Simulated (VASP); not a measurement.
Data:

```
CELL_PARAMETERS angstrom
      2.14283    -3.71148     0.00000
      2.14283     3.71148     0.00000
      0.00000     0.00000     7.06410
ATOMIC_POSITIONS crystal
  Cd 0.00000 0.00000 0.00000
  I  0.33333 0.66667 0.24294
  I  0.66667 0.33333 0.75706
```

Level of theory: r2SCAN meta-GGA, VASP's PBE PAW potentials (set 64) (plane waves; VASP). Settings: 400 eV cut-off, 7×7×4 Γ-centred mesh, tetrahedra with Blöchl corrections, potentials Cd I.

The cores are frozen, which limits the accuracy of field gradients.

Q: Give the principal components of the electric field gradient (V/Å²) and the asymmetry η at each nucleus.

A: 
```json
[
 {"atom": "Cd1", "Vxx": "-1.4", "Vyy": "-1.4", "Vzz": "2.7", "η": "0.00"},
 {"atom": "I2", "Vxx": "29.1", "Vyy": "29.1", "Vzz": "-58.2", "η": "0.00"},
 {"atom": "I3", "Vxx": "29.1", "Vyy": "29.1", "Vzz": "-58.2", "η": "0.00"}
]
```

The compound is CdI2 in the 1T layered structure. It was relaxed first, which changed the volume by +5 %.
